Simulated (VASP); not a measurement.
These are PBEsol GGA, VASP's PBE PAW potentials (set 64) (plane waves; VASP) values and carry that method's errors. For the alloy's cell: Settings: 520 eV cut-off, 9×9×3 Γ-centred mesh, tetrahedra with Blöchl corrections, potentials In_d Al N.

```json
[
 {"end member": "AlN (wurtzite)", "E (eV/atom)": "-7.8281", "V (Å³/atom)": "10.46", "gap (eV)": "4.11"},
 {"end member": "InN (wurtzite)", "E (eV/atom)": "-5.7896", "V (Å³/atom)": "15.48", "gap (eV)": "0.00"}
]
```

An ordered cell with a fraction 0.25 of the second end member relaxes to

```
Al3InN4
1.0
    1.60346    -2.77728     0.00000
    1.60346     2.77728     0.00000
    0.00000     0.00000    10.46324
In Al N
1 3 4
Direct
  0.66667   0.33333   0.25331
  0.33333   0.66667   0.98665
  0.66667   0.33333   0.75150
  0.33333   0.66667   0.51570
  0.66667   0.33333   0.46225
  0.33333   0.66667   0.16566
  0.66667   0.33333   0.93223
  0.33333   0.66667   0.69669
```

Unless said otherwise, spin-orbit coupling is left out, though it shifts the bands of the heavy elements here.

Estimate the mixing energy, the deviation from a linear volume and the gap.

Its energy is -7.2310 eV/atom, so the mixing energy is 87 meV/atom. The volume of 11.65 Å³/atom lies -0.6 % from the linear mean. The cell is gapped, 1.38 eV.
